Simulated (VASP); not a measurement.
# How biaxial strain in the (0001) plane changes AlN (P6_3mc)

Strain engineering needs slopes: what does biaxial strain in the (0001) plane do to the lattice and the band edges of AlN?

Calculated with VASP 6.6.1; LDA; plane waves and PAW (Al, N), in the first sound run; inputs show where later runs differ.

## 1. Set-up

It takes space group P6_3mc (No. 186, hexagonal). Conventional cell: a = 3.112 Å, b = 3.112 Å, c = 4.982 Å, α = 90.00°, β = 90.00°, γ = 120.00°. Nearest to Al lie 4 N at 1.89 to 1.90 Å. Nearest to N lie 4 Al at 1.89 to 1.90 Å. Farther neighbours and most contacts between anions are not listed.

As a file:

```cif
data_structure
_symmetry_space_group_name_H-M 'P 1'
_symmetry_Int_Tables_number 1
_cell_length_a 3.1120
_cell_length_b 3.1120
_cell_length_c 4.9820
_cell_angle_alpha 90.000
_cell_angle_beta 90.000
_cell_angle_gamma 120.000
_cell_volume 41.78
loop_
_atom_site_label
_atom_site_type_symbol
_atom_site_fract_x
_atom_site_fract_y
_atom_site_fract_z
_atom_site_occupancy
Al1 Al 0.33333 0.66667 0.00000 1
Al2 Al 0.66667 0.33333 0.50000 1
N3 N 0.33333 0.66667 0.38200 1
N4 N 0.66667 0.33333 0.88200 1
```

## 2. Relax the crystal, LDA

The series starts from the cell that this level prefers, so that zero strain is near zero stress.

This step took 2 runs in a row; the last is shown.

Level: LDA; plane waves and PAW (Al, N).

INCAR

```
SYSTEM = AlN
PREC = Accurate
ENCUT = 600
EDIFF = 1E-07
NELM = 120
ISMEAR = 0
SIGMA = 0.02
LREAL = .FALSE.
ALGO = Normal
GGA = CA
NBANDS = 14
LASPH = .TRUE.
LORBIT = 11
LWAVE = .FALSE.
LCHARG = .FALSE.
KPAR = 16
IBRION = 2
NSW = 40
ISIF = 3
EDIFFG = -0.005
POTIM = 0.4
```

POSCAR

```
AlN
1.0
    3.0912639852      0.0000000000      0.0000000000
   -1.5456319926      2.6771131414      0.0000000000
    0.0000000000      0.0000000000      4.9485548541
Al N
2 2
Direct
    0.3333333333      0.6666666667      0.0000688485
    0.6666666667      0.3333333333      0.5000688485
    0.3333333333      0.6666666667      0.3819311515
    0.6666666667      0.3333333333      0.8819311515
```

KPOINTS

```
Automatic mesh
0
Gamma
11 11 6
0 0 0
```

The projector-augmented-wave data sets are Al and N (LDA family, release 64).

The run is started by

```
mpirun -np 16 vasp_std
```

The log of the run:

```text
[banner, memory and clock lines left out]
running   16 mpi-ranks, on    1 nodes
[...]
|                                                                             |
|           W    W    AA    RRRRR   N    N  II  N    N   GGGG   !!!           |
|           W    W   A  A   R    R  NN   N  II  NN   N  G    G  !!!           |
|           W    W  A    A  R    R  N N  N  II  N N  N  G       !!!           |
|           W WW W  AAAAAA  RRRRR   N  N N  II  N  N N  G  GGG   !            |
|           WW  WW  A    A  R   R   N   NN  II  N   NN  G    G                |
|           W    W  A    A  R    R  N    N  II  N    N   GGGG   !!!           |
|                                                                             |
|     For optimal performance we recommend to set                             |
|       NCORE = 2 up to number-of-cores-per-socket                            |
|     NCORE specifies how many cores store one orbital (NPAR=cpu/NCORE).      |
|     This setting can greatly improve the performance of VASP for DFT.       |
[...]
|     Unfortunately you need to use the default for GW and RPA                |
|     calculations (for HF NCORE is supported but not extensively tested      |
|     yet).                                                                   |
|                                                                             |

 LDA part: xc-table for (Slater(with rela. corr.)+CA(PZ))
 , standard interpolation
 POSCAR, INCAR and KPOINTS ok, starting setup
[...]
entering main loop
       N       E                     dE             d eps       ncg     rms          rms(c)
DAV:   1     0.463810183018E+02    0.46381E+02   -0.82335E+03  1792   0.115E+03
DAV:   2    -0.343125613737E+02   -0.80694E+02   -0.73642E+02  2496   0.202E+02
DAV:   3    -0.379544506735E+02   -0.36419E+01   -0.36274E+01  2416   0.453E+01
DAV:   4    -0.379762116794E+02   -0.21761E-01   -0.21759E-01  2008   0.425E+00
[...]
DAV:  12    -0.328425658040E+02    0.66728E-06   -0.23214E-06  2188   0.120E-02    0.491E-03
DAV:  13    -0.328425656356E+02    0.16839E-06   -0.90417E-07  2398   0.726E-03    0.104E-03
DAV:  14    -0.328425656375E+02   -0.18692E-08   -0.14420E-08  1232   0.108E-03
   1 F= -.32842566E+02 E0= -.32842566E+02  d E =-.328426E+02
[...]
reached required accuracy - stopping structural energy minimisation
```

It took 3.6 s on 16 MPI ranks of Intel Xeon 6975P-C (Granite Rapids), shared host; peak memory 2.9 GiB; 45 s of CPU time.

Lines that name or quote the potential files are left out of all logs, and their timing lines are given in words.

From OUTCAR (step 2):

```text
  Total       -0.0051284     -0.0051284     -0.0047196      0.0000000     -0.0000000     -0.0000000
  in kB       -0.2006389     -0.2006389     -0.1846424      0.0000000     -0.0000000     -0.0000000
  external PRESSURE =      -0.1953068 kB  Pullay stress =       0.0000000 kB

 POSITION                                       TOTAL-FORCE (eV/Angst)
 -----------------------------------------------------------------------------------
     -0.00000      1.78474      0.00034        -0.000000     -0.000000     -0.004082
      1.54563      0.89237      2.47462        -0.000000     -0.000000     -0.004082
     -0.00000      1.78474      1.89001        -0.000000      0.000000      0.004082
      1.54563      0.89237      4.36428         0.000000     -0.000000      0.004082
 -----------------------------------------------------------------------------------
    total drift:                               -0.000000      0.000000     -0.000575

  FREE ENERGIE OF THE ION-ELECTRON SYSTEM (eV)
  ---------------------------------------------------
  free  energy   TOTEN  =       -32.8425656375 eV

  energy  without entropy=      -32.8425656375  energy(sigma->0) =      -32.84256564

 reached required accuracy - stopping structural energy minimisation

[... 3 further parts left out ...]
[key lines of the parts left out:]
E-fermi :   6.2096
```

Read from the output:

| Property | Result |
| --- | --- |
| energy(sigma→0) of the program | -32.8426 eV |
| stress, compression positive | xx, yy, zz -0.02, -0.02, -0.02 GPa |
| volume | 40.953 Å³ |
| ionic steps | 1 |

## 3. Strain along the normal, LDA

One member in full: the plane is strained by -1.5 %, and the strain along the normal is moved by secant steps until the normal stress is under 0.012 GPa or five steps are spent; the atoms relax at each step.

This step took 3 runs, each at a new trial strain with the atoms of the one before; the last is shown.

Level: LDA; plane waves and PAW (Al, N).

Edit INCAR of step 2 so:

```diff
@@ -15,7 +15,7 @@
 LCHARG = .FALSE.
-KPAR = 16
-IBRION = 2
-NSW = 40
-ISIF = 3
-EDIFFG = -0.005
-POTIM = 0.4
+KPAR = 4
+IBRION = 1
+NSW = 25
+ISIF = 2
+EDIFFG = -0.004
+POTIM = 0.3
```

POSCAR

```
AlN
1.0
    3.0448950250      0.0000000000      0.0000000000
   -1.5224475130      2.6369564440      0.0000000000
    0.0000000000      0.0000000000      4.9912205320
Al N
2 2
Direct
    0.3333333333      0.6666666667      0.0022519990
    0.6666666667      0.3333333333      0.5022519990
    0.3333333333      0.6666666667      0.3797480010
    0.6666666667      0.3333333333      0.8797480010
```

KPOINTS is that of step 2.

The run is started by

```
mpirun -np 4 vasp_std
```

The log of the run:

```text
[banner, memory and clock lines left out]
running    4 mpi-ranks, on    1 nodes
[...]
LDA part: xc-table for (Slater(with rela. corr.)+CA(PZ))
 , standard interpolation
 POSCAR, INCAR and KPOINTS ok, starting setup
[...]
entering main loop
       N       E                     dE             d eps       ncg     rms          rms(c)
DAV:   1     0.474116340863E+02    0.47412E+02   -0.82412E+03  1792   0.115E+03
DAV:   2    -0.342880035819E+02   -0.81700E+02   -0.75369E+02  2470   0.206E+02
DAV:   3    -0.380318667421E+02   -0.37439E+01   -0.37279E+01  2428   0.461E+01
DAV:   4    -0.380535710888E+02   -0.21704E-01   -0.21702E-01  1978   0.423E+00
[...]
DAV:  12    -0.328132575316E+02    0.42929E-06   -0.17785E-06  2212   0.109E-02    0.529E-03
DAV:  13    -0.328132573532E+02    0.17837E-06   -0.77514E-07  2398   0.675E-03    0.342E-04
DAV:  14    -0.328132573558E+02   -0.25648E-08   -0.15896E-08  1226   0.109E-03
   1 F= -.32813257E+02 E0= -.32813257E+02  d E =-.328133E+02
 BRION: g(F)=  0.148E-06 g(S)=  0.000E+00
 reached required accuracy - stopping structural energy minimisation
```

It took 4 s on 4 MPI ranks; peak memory 0.6 GiB.

Parts of OUTCAR (step 3):

```text
  Total        1.8945381      1.8945381      0.0026678     -0.0000000      0.0000000      0.0000000
  in kB       75.7411497     75.7411497      0.1066571     -0.0000000      0.0000000      0.0000000
  external PRESSURE =      50.5296522 kB  Pullay stress =       0.0000000 kB

 POSITION                                       TOTAL-FORCE (eV/Angst)
 -----------------------------------------------------------------------------------
     -0.00000      1.75797      0.01124         0.000000     -0.000000      0.001129
      1.52245      0.87899      2.50685         0.000000      0.000000      0.001129
     -0.00000      1.75797      1.89541         0.000000     -0.000000     -0.001129
      1.52245      0.87899      4.39102        -0.000000      0.000000     -0.001129
 -----------------------------------------------------------------------------------
    total drift:                               -0.000000     -0.000000     -0.000325

  FREE ENERGIE OF THE ION-ELECTRON SYSTEM (eV)
  ---------------------------------------------------
  free  energy   TOTEN  =       -32.8132573558 eV

  energy  without entropy=      -32.8132573558  energy(sigma->0) =      -32.81325736

[... 2 parts as in an earlier step ...]

[... 2 further parts left out ...]
[key lines of the parts left out:]
E-fermi :   6.2468
```

Read from the output:

```
energy(sigma→0) of the program : -32.8133 eV
stress, compression positive   : xx, yy, zz 7.57, 7.57, 0.01 GPa
ionic steps                    : 1
```

(Continued in part 2 of 3.)

[Lines on the potential files, build, host, timing and source positions are cut from VASP's logs without a mark.]

[Logs are printed without paths, hosts, clocks, repeated set-up lines and the standing remarks that a program may print on its own settings, such as how far it seeks lower states.]

[Hosts, paths, dates, database ids (printed as entryN), source tags and the programs' standing remarks are cut or masked in the printed files.]

[In band tables of VASP the shares of atoms and orbitals are scaled to a sum of 1 inside the atoms' spheres.]
